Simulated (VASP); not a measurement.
Method: PBE GGA, VASP's PBE PAW potentials (set 64) (plane waves; VASP).

VASP ran on this input.

File KPOINTS:
```
k-points along high-symmetry lines
12
Line-mode
Reciprocal
  0.000000   0.000000   0.000000 ! GAMMA
 -0.500000  -0.500000  -0.500000 ! T

 -0.500000  -0.500000  -0.500000 ! T
 -0.240257  -0.759743  -0.500000 ! H_2

  0.240257  -0.500000  -0.240257 ! H_0
 -0.000000  -0.500000   0.000000 ! L

 -0.000000  -0.500000   0.000000 ! L
  0.000000   0.000000   0.000000 ! GAMMA

  0.000000   0.000000   0.000000 ! GAMMA
  0.370129  -0.370129   0.000000 ! S_0

 -0.000000  -0.629871  -0.370129 ! S_2
  0.000000  -0.500000  -0.500000 ! F

  0.000000  -0.500000  -0.500000 ! F
  0.000000   0.000000   0.000000 ! GAMMA
```

INCAR:
```
NELM  =  100
ENCUT  =  520   # plane-wave cut-off (eV)
LCHARG  =  F
LORBIT  =  11
LWAVE  =  F
ISMEAR  =  0   # Gaussian
LREAL  =  F
EDIFF  =  1E-7   # SCF stop (eV)
SIGMA  =  0.05   # width (eV)
LASPH  =  T   # aspherical one-centre terms
LMAXMIX  =  4   # l cut-off of mixed one-centre charges
PREC  =  Accurate
ALGO  =  Normal   # blocked Davidson
SYSTEM  =  Bi
ICHARG  =  11   # fixed density
GGA  =  PE
```

File POSCAR:
```
Bi
1
    4.2442664916    -2.2922064677     0.0155952768
    4.2442664916     2.2922064677     0.0155952768
    2.9924668404     0.0000000000     3.7833046263
Bi
2
Direct
  0.2340680375   0.2340680375   0.2340680375
  0.7659319625   0.7659319625   0.7659319625
```

POTCAR, in this order: Bi_d (PBE.64 set). Program: vasp_std. Read from the step before: CHGCAR.

Output of the run:

### OSZICAR
```
       N       E                     dE             d eps       ncg     rms          rms(c)
DAV:   1     0.295796714279E+03    0.29580E+03   -0.16623E+04  3192   0.187E+03
DAV:   2     0.181239348121E+02   -0.27767E+03   -0.27309E+03  3207   0.452E+02
DAV:   3    -0.531767603733E+01   -0.23442E+02   -0.22789E+02  3720   0.155E+02
DAV:   4    -0.613865156483E+01   -0.82098E+00   -0.81718E+00  3658   0.315E+01
DAV:   5    -0.617848928286E+01   -0.39838E-01   -0.39835E-01  4293   0.629E+00
DAV:   6    -0.617954128439E+01   -0.10520E-02   -0.10520E-02  4320   0.908E-01
DAV:   7    -0.617956468391E+01   -0.23400E-04   -0.23400E-04  4333   0.118E-01
DAV:   8    -0.617956506767E+01   -0.38376E-06   -0.38305E-06  4303   0.170E-02
DAV:   9    -0.617956507222E+01   -0.45579E-08   -0.54160E-08  2311   0.238E-03
   1 F= -.61795651E+01 E0= -.61789899E+01  d E =-.115036E-02
```

File OUTCAR:
```
 val. band max:        5.8126416287   @ k =  -0.3819  -0.6181  -0.5000

 cond. band min:       5.8335440936   @ k =  -0.4055  -0.5945  -0.5000



 k-point     1 :       0.0000    0.0000    0.0000
  band No.  band energies     occupation
      1     -16.9947      2.00000
      2     -16.9947      2.00000
      3     -16.8612      2.00000
      4     -16.8612      2.00000
      5     -16.8488      2.00000
      6     -16.7007      2.00000
      7     -16.6907      2.00000
      8     -16.6907      2.00000
      9     -16.5793      2.00000
     10     -16.5793      2.00000
     11      -6.9630      2.00000
     12      -1.7599      2.00000
     13       4.3990      2.00000
     14       4.7547      2.00000
     15       4.7547      2.00000
     16       8.3093      0.00000
     17       8.7355      0.00000
     18       8.7355      0.00000
     19      11.4734      0.00000

 k-point     2 :      -0.0455   -0.0455   -0.0455
  band No.  band energies     occupation
      1     -16.9935      2.00000
      2     -16.9935      2.00000
      3     -16.8607      2.00000
      4     -16.8607      2.00000
      5     -16.8483      2.00000
      6     -16.7011      2.00000
      7     -16.6911      2.00000
      8     -16.6911      2.00000
      9     -16.5807      2.00000
     10     -16.5807      2.00000
     11      -6.9484      2.00000
     12      -1.8011      2.00000
     13       4.4163      2.00000
     14       4.7610      2.00000
     15       4.7610      2.00000
     16       8.2608      0.00000
     17       8.6833      0.00000
     18       8.6833      0.00000
     19      11.2629      0.00000

 k-point     3 :      -0.0909   -0.0909   -0.0909
  band No.  band energies     occupation
      1     -16.9897      2.00000
      2     -16.9897      2.00000
      3     -16.8591      2.00000
      4     -16.8591      2.00000
      5     -16.8468      2.00000
      6     -16.7025      2.00000
      7     -16.6924      2.00000
      8     -16.6924      2.00000
...
```

The density is held fixed in this step, so its total energy and stress have no physical meaning. Unless said otherwise, spin-orbit coupling is left out, though it shifts the bands of the heavy elements here.

The band edges printed in OUTCAR are taken only from the sampled points of the path. The small difference between them is no real band gap: Bi comes out as a metal here.

The compound is Bi in the a7 structure. It was relaxed first.
